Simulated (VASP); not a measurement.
# MnTlO2 (P-3m1) in VASP: notebook

MnTlO2 is run at these levels: LDA+U; tasks: single point, relaxation of cell and atoms.

Program: VASP 6.6.1. These are calculated values, not measurements. Logs are shortened: lines on timing, memory, paths and dates and some standing lists are left out, and cuts for length are marked.

## (1) The cell of the first run

It takes space group P-3m1 (No. 164, trigonal). Conventional cell: a = 3.043 Å, b = 3.043 Å, c = 6.509 Å, α = 90.00°, β = 90.00°, γ = 120.00°. Mn (site symmetry -3m) has 6 O at 2.02 Å within 2.7 Å. Tl (site symmetry -3m) has 6 O at 2.87 Å and 6 Tl at 3.04 Å and 2 Mn at 3.25 Å within 3.8 Å. Within 2.7 Å of O (site symmetry 3m) lie 3 Mn at 2.02 Å and 3 O at 2.65 Å.

## (2) Single point, LDA+U, collinear spin, ferromagnetic start

File INCAR:

```
SYSTEM = MnTlO2
PREC     = Accurate       ! precision mode
ENCUT    = 520            ! plane-wave cutoff, eV
EDIFF    = 1E-6           ! SCF threshold, eV
ISMEAR   = -1             ! smearing method
SIGMA    = 0.1            ! smearing width, eV
LREAL    = .FALSE.        ! projectors in reciprocal space
LASPH    = .TRUE.         ! aspherical terms in the spheres
NELM     = 150            ! most SCF steps
ALGO     = Normal         ! electronic algorithm
ISIF     = 2              ! what is computed and relaxed
LWAVE    = .FALSE.        ! write WAVECAR
LCHARG   = .FALSE.        ! write CHGCAR
ISPIN    = 2              ! spin polarisation
MAGMOM   = 4.5 0 0 0      ! initial moments
LORBIT   = 11             ! projections on sites
LMAXMIX  = 4              ! l up to which the mixer works
LDAU     = .TRUE.         ! DFT+U
LDAUTYPE = 2            
LDAUL    = 2 -1 -1        ! shell
LDAUU    = 4 0 0          ! U, eV
LDAUJ    = 0 0 0        
LDAUPRINT= 1            
NBANDS   = 31             ! bands
```

File KPOINTS:

```
Automatic mesh
0
G
  6 6 2
  0 0 0
```

File POSCAR:

```
MnTlO2
1.0
    3.0430954463     -0.0000002433      0.0000000000
   -1.5215475125      2.6353980843      0.0000000000
    0.0000000000      0.0000000000      6.5085677899
Mn Tl O
1 1 2
Direct
    0.0000000000      0.0000000000      0.5000000000
    0.0000000000      0.0000000000      0.0000000000
    0.6666666667      0.3333333333      0.6521828423
    0.3333333333      0.6666666667      0.3478171577
```

Potentials or basis: VASP PAW LDA potentials, release 64 (Mn_pv, Tl_d, O).

Command:

```
$ cat potpaw_LDA.64/Mn_pv/POTCAR potpaw_LDA.64/Tl_d/POTCAR potpaw_LDA.64/O/POTCAR > POTCAR
$ mpirun -np 1 vasp_std > vasp.out
```

OUTCAR:

```text
SYSTEM = MnTlO2
   PREC = Accurate
   ENCUT = 520
   EDIFF = 1E-6
   ISMEAR = -1
   LREAL = .FALSE.
   LASPH = .TRUE.
   NELM = 150
   ISIF = 2
   ISPIN = 2
   LORBIT = 11

 ion  position               nearest neighbor table
   1  0.000  0.000  0.500-   3 2.02   4 2.02   3 2.02   4 2.02   3 2.02   4 2.02   2 3.25   2 3.25

   2  0.000  0.000  0.000-   3 2.87   4 2.87   3 2.87   4 2.87   3 2.87   4 2.87   1 3.25   1 3.25

   3  0.667  0.333  0.652-   1 2.02   1 2.02   1 2.02   2 2.87   2 2.87   2 2.87
   4  0.333  0.667  0.348-   1 2.02   1 2.02   1 2.02   2 2.87   2 2.87   2 2.87

  LATTYP: Found a hexagonal cell.
 ALAT       =     3.0430954463
 C/A-ratio  =     2.1387984389

  Lattice vectors:

 A1 = (   3.0430954463,  -0.0000002433,   0.0000000000)
 A2 = (  -1.5215475125,   2.6353980843,   0.0000000000)
 A3 = (   0.0000000000,   0.0000000000,   6.5085677899)

Analysis of symmetry for initial positions (statically):
=====================================================================
 Subroutine PRICEL returns:
 Original cell was already a primitive cell.

 Routine SETGRP: Setting up the symmetry group for a
 hexagonal supercell.

 Subroutine GETGRP returns: Found 12 space group operations
 (whereof 12 operations were pure point group operations)
 out of a pool of 24 trial point group operations.

The static configuration has the point symmetry D_3d.

Analysis of symmetry for dynamics (positions and initial velocities):
=====================================================================
 Subroutine PRICEL returns:
 Original cell was already a primitive cell.

 Routine SETGRP: Setting up the symmetry group for a
 hexagonal supercell.

 Subroutine GETGRP returns: Found 12 space group operations
 (whereof 12 operations were pure point group operations)
 out of a pool of 24 trial point group operations.

The dynamic configuration has the point symmetry D_3d.

Analysis of structural, dynamic, and magnetic symmetry:
=====================================================================
 Subroutine PRICEL returns:
 Original cell was already a primitive cell.

 Routine SETGRP: Setting up the symmetry group for a
 hexagonal supercell.

 Subroutine GETGRP returns: Found 12 space group operations
 (whereof 12 operations were pure point group operations)
 out of a pool of 24 trial point group operations.

The overall configuration has the point symmetry D_3d.

 Subroutine INISYM returns: Found 12 space group operations
 (whereof 12 operations are pure point group operations),
 and found     1 'primitive' translations

----------------------------------------------------------------------------------------

                                     Primitive cell

  volume of cell :      52.1972

  direct lattice vectors                    reciprocal lattice vectors
     3.043095446 -0.000000243  0.000000000     0.328612777  0.189724640  0.000000000
    -1.521547512  2.635398084  0.000000000     0.000000030  0.379449333  0.000000000
     0.000000000  0.000000000  6.508567790     0.000000000  0.000000000  0.153643633

  length of vectors
     3.043095446  3.043095446  6.508567790     0.379449333  0.379449333  0.153643633

  position of ions in fractional coordinates (direct lattice)
     0.000000000  0.000000000  0.500000000
     0.000000000  0.000000000  0.000000000
     0.666666667  0.333333333  0.652182842
     0.333333333  0.666666667  0.347817158

  ion indices of the primitive-cell ions
   primitive index   ion index
                 1           1
                 2           2
                 3           3
                 4           4

[... 74 lines left out ...]
   EFERMI =   0.00;   METHOD = LEGACY
   ISMEAR =    -1;   SIGMA  =   0.10  broadening in eV -4-tet -1-fermi 0-gaus
   EFERMI_NEDOS =   21; number of points for ismear=-14 and -15
   IALGO  =     38    algorithm
   IMIX   =      4    mixing-type and parameters
     AMIX     =   0.40;   BMIX     =  1.00
     AMIX_MAG =   1.60;   BMIX_MAG =  1.00
  volume/ion in A,a.u.               =      13.05        88.06
  Fermi-wavevector in a.u.,A,eV,Ry     =   1.472720  2.783038 29.509748  2.168905
  Thomas-Fermi vector in A             =   2.587701
   LORBIT       =     11    0 simple, 1 ext, 2 COOP (PROOUT), +10 PAW based schemes
 LDA+U is selected, type is set to LDAUTYPE =  2
   angular momentum for each species LDAUL =     2   -1   -1
   U (eV)           for each species LDAUU =   4.0  0.0  0.0
   J (eV)           for each species LDAUJ =   0.0  0.0  0.0
   GGA     = CA    functional components
   LHFCALC =     F    Hartree Fock is set to
   AEXX    =    0.0000 exact exchange contribution
   IVDW    =     0    specifies the selected vdW correction
   LEPSILON=     F    determine dielectric tensor
   LRPA    =     F    only Hartree local field effects (RPA)
 spin polarized calculation
  energy-cutoff  :      520.00
  volume of cell :       52.20
 maximum number of plane-waves:      1429
 NGX is ok and might be reduce to    24
   NGX = 11   NGY = 11   NGZ = 25

atom =   1  type =  1  l = 2

 onsite density matrix

spin component  1

  0.8604  0.0000  0.0000 -0.1017 -0.0000
  0.0000  0.8345 -0.0000 -0.0000 -0.1017
  0.0000 -0.0000  0.9473 -0.0000  0.0000
 -0.1017 -0.0000 -0.0000  0.8345 -0.0000
 -0.0000 -0.1017  0.0000 -0.0000  0.8604

spin component  2

  0.1180 -0.0000  0.0000  0.0742  0.0000
 -0.0000  0.1318  0.0000 -0.0000  0.0742
  0.0000  0.0000  0.0497  0.0000  0.0000
  0.0742 -0.0000  0.0000  0.1318  0.0000
  0.0000  0.0742  0.0000  0.0000  0.1180

 occupancies and eigenvectors

  o =  0.0497  v =  0.0000  0.0000  0.0000  0.0000  0.0000 -0.0000  0.0000  1.0000  0.0000 -0.0000      0.0000  0.0000  0.0000  0.0000  0.0000  0.0000  0.0000  0.0000  0.0000  0.0000
  o =  0.0504  v =  0.0000  0.0000  0.0000  0.0000  0.0000 -0.5823  0.4149 -0.0000  0.5308 -0.4551      0.0000  0.0000  0.0000  0.0000  0.0000  0.0000  0.0000  0.0000  0.0000  0.0000
  o =  0.0504  v =  0.0000  0.0000  0.0000  0.0000  0.0000  0.4551  0.5308  0.0000 -0.4149 -0.5823      0.0000  0.0000  0.0000  0.0000  0.0000  0.0000  0.0000  0.0000  0.0000  0.0000
  o =  0.1994  v =  0.0000  0.0000  0.0000  0.0000  0.0000 -0.5308 -0.4551 -0.0000 -0.5823 -0.4148      0.0000  0.0000  0.0000  0.0000  0.0000  0.0000  0.0000  0.0000  0.0000  0.0000
  o =  0.1994  v =  0.0000  0.0000  0.0000  0.0000  0.0000  0.4148 -0.5823  0.0000  0.4551 -0.5308      0.0000  0.0000  0.0000  0.0000  0.0000  0.0000  0.0000  0.0000  0.0000  0.0000
  o =  0.7449  v = -0.5208 -0.4621  0.0000 -0.5914 -0.4069  0.0000  0.0000  0.0000  0.0000  0.0000      0.0000  0.0000  0.0000  0.0000  0.0000  0.0000  0.0000  0.0000  0.0000  0.0000
  o =  0.7449  v =  0.4069 -0.5914 -0.0000  0.4621 -0.5208  0.0000  0.0000  0.0000  0.0000  0.0000      0.0000  0.0000  0.0000  0.0000  0.0000  0.0000  0.0000  0.0000  0.0000  0.0000
  o =  0.9473  v =  0.0000 -0.0000 -1.0000 -0.0000  0.0000  0.0000  0.0000  0.0000  0.0000  0.0000      0.0000  0.0000  0.0000  0.0000  0.0000  0.0000  0.0000  0.0000  0.0000  0.0000
  o =  0.9500  v =  0.5914 -0.4069  0.0000 -0.5208  0.4621  0.0000  0.0000  0.0000  0.0000  0.0000      0.0000  0.0000  0.0000  0.0000  0.0000  0.0000  0.0000  0.0000  0.0000  0.0000
  o =  0.9500  v = -0.4621 -0.5208 -0.0000  0.4069  0.5914  0.0000  0.0000  0.0000  0.0000  0.0000      0.0000  0.0000  0.0000  0.0000  0.0000  0.0000  0.0000  0.0000  0.0000  0.0000

 number of electron      38.0000025 magnetization       3.8330192

 Free energy of the ion-electron system (eV)
  ---------------------------------------------------
  ext. energy  EPLUGINS =         0.00000000
  ---------------------------------------------------
  free energy    TOTEN  =       -26.52969364 eV

  energy without entropy =      -26.46808276  energy(sigma->0) =      -26.49888820

 E-fermi :   7.0058     XC(G=0): -12.0179

 val. band max:        6.9422737056   @ k =   0.3333   0.3333   0.5000
 cond. band min:       7.0197933264   @ k =   0.3333   0.1667   0.0000
 fundamental gap:      0.0775196208
 Fermi energy:         7.0057702758

 spin component 1

 k-point     1 :       0.0000    0.0000    0.0000
  band No.  band energies     occupation
      1     -43.3125      1.00000
      2     -43.2615      1.00000
      3     -43.2615      1.00000
      4     -12.2641      1.00000
      5     -10.6430      1.00000
      6      -5.5669      1.00000
[... 465 lines left out ...]
     30      20.5329      0.00000
     31      20.5329      0.00000
 Fermi energy:         7.0057702758

 spin component 2

 k-point     1 :       0.0000    0.0000    0.0000
  band No.  band energies     occupation
      1     -39.4268      1.00000
      2     -39.4268      1.00000
      3     -39.4047      1.00000
      4     -12.2333      1.00000
      5     -10.7073      1.00000
      6      -5.5459      1.00000
[... 465 lines left out ...]
     30      21.0911      0.00000
     31      21.0911      0.00000

------------------------ aborting loop because EDIFF is reached ----------------------------------------

  FORCE on cell =-STRESS in cart. coord.  units (eV):
  Direction    XX          YY          ZZ          XY          YZ          ZX
  --------------------------------------------------------------------------------------
  -------------------------------------------------------------------------------------
  Total       -0.1945348     -0.1945348     -0.0260799      0.0000000     -0.0000000      0.0000000
  in kB       -5.9711881     -5.9711881     -0.8005137      0.0000000     -0.0000000      0.0000000
  external PRESSURE =      -4.2476300 kB  Pullay stress =       0.0000000 kB

 VOLUME and BASIS-vectors are now :
 -----------------------------------------------------------------------------
  energy-cutoff  :      520.00
  volume of cell :       52.20
      direct lattice vectors                 reciprocal lattice vectors
     3.043095446 -0.000000243  0.000000000     0.328612777  0.189724640  0.000000000
    -1.521547512  2.635398084  0.000000000     0.000000030  0.379449333  0.000000000
     0.000000000  0.000000000  6.508567790     0.000000000  0.000000000  0.153643633

 POSITION                                       TOTAL-FORCE (eV/Angst)
 -----------------------------------------------------------------------------------
      0.00000      0.00000      3.25428         0.000000      0.000000      0.000000
      0.00000      0.00000      0.00000         0.000000      0.000000      0.000000
      1.52155      0.87847      4.24478         0.000000      0.000000     -0.027796
      0.00000      1.75693      2.26379        -0.000000     -0.000000      0.027796
 -----------------------------------------------------------------------------------
    total drift:                                0.000000     -0.000000      0.000000

  FREE ENERGIE OF THE ION-ELECTRON SYSTEM (eV)
  ---------------------------------------------------
  free  energy   TOTEN  =       -26.5296936358 eV

  energy  without entropy=      -26.4680827627  energy(sigma->0) =      -26.49888820

 total charge

# of ion       s       p       d       tot
------------------------------------------
    1        0.296   6.339   4.860  11.495
    2        1.219   0.351   9.671  11.241
    3        1.566   3.386   0.000   4.951
    4        1.566   3.386   0.000   4.951
--------------------------------------------------
tot          4.646  13.462  14.531  32.639

 magnetization (x)

# of ion       s       p       d       tot
------------------------------------------
    1        0.027   0.033   3.782   3.842
    2        0.004   0.029   0.003   0.036
    3        0.010  -0.100   0.000  -0.090
    4        0.010  -0.100   0.000  -0.090
--------------------------------------------------
tot          0.051  -0.139   3.786   3.698
```

Wall time 51 s (1 thread of Intel Xeon Platinum 8259CL at 2.50GHz (Skylake/Cascade Lake), shared host); peak memory 0.18 GiB.

What came out:

* Free energy: -26.5297 eV
* Pressure: -0.4 GPa
* Largest force: 0.028 eV/Å
* Net moment: 3.83 μB per cell
* Site moments: Mn +3.84; Tl +0.04; O -0.09 μB
* Valence electrons inside the program's atomic spheres: Mn 11.49; Tl 11.24; O 4.95

Forces in eV/Å, atoms in the order of the input:
```
Mn   0.000  0.000  0.000
Tl   0.000  0.000  0.000
O    0.000  0.000 -0.028
O    0.000  0.000  0.028
```

Stress tensor (GPa, compression positive):
```
-0.60  0.00  0.00
 0.00 -0.60  0.00
 0.00  0.00 -0.08
```

Eigenvalues of the final occupation matrices:
```
    site  spin  trace               eigenvalues
site 1 d     1   4.34  0.74 0.74 0.95 0.95 0.95
site 1 d     2   0.55  0.05 0.05 0.05 0.20 0.20
```

Caveat: the k points lie up to 0.48 Å⁻¹ apart; spin-orbit coupling is left out, which moves the levels of the heavy elements; a cell with one magnetic atom can't hold antiferromagnetic order, which such compounds often take.

[end of part 1 of 2]
